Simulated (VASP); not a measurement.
WSeS, 6 atoms in the cell. The cell holds a slab with vacuum, 6 atoms: a = 3.222 Å, b = 3.222 Å, c = 24.022 Å, α = 90.00°, β = 90.00°, γ = 120.00°. The cell was built by a generator and needn't be a form met in nature. The cell isn't the ideal one: upper layer slid by (0/6, 0/6) of the cell.

```yaml
Program: VASP 6.6.1
Task: single point
Functional: PBE
Dispersion: D3(BJ)
Potentials_or_basis: VASP PAW PBE potentials, release 64 (W_sv, S, Se)
Cutoff: 520 eV
k_mesh: 9 × 9 × 1
Occupations: gaussian, width 0.05 eV
Spin: no spin polarisation
Dipole_correction: yes
Further_INCAR_settings: ALGO = Normal; EDIFF = 1e-06; NBANDS = 35
```

Potentials or basis: VASP PAW PBE potentials, release 64 (W_sv, S, Se).

Command:

```sh
$ cat potpaw_PBE.64/W_sv/POTCAR potpaw_PBE.64/S/POTCAR potpaw_PBE.64/Se/POTCAR > POTCAR
$ mpirun -np 1 vasp_std > vasp.out
```

Hardware: 1 thread of Intel(R) Xeon(R) Platinum 8175M CPU @ 2.50GHz (Skylake/Cascade Lake), on a shared host.

Task: Estimate the wall time of this run.

Result: Wall time 2.1 min on 1 thread of Intel(R) Xeon(R) Platinum 8175M CPU @ 2.50GHz (Skylake/Cascade Lake), with other jobs on the host, peak memory 0.37 GiB. Counts: scf iterations 22, k points 12.
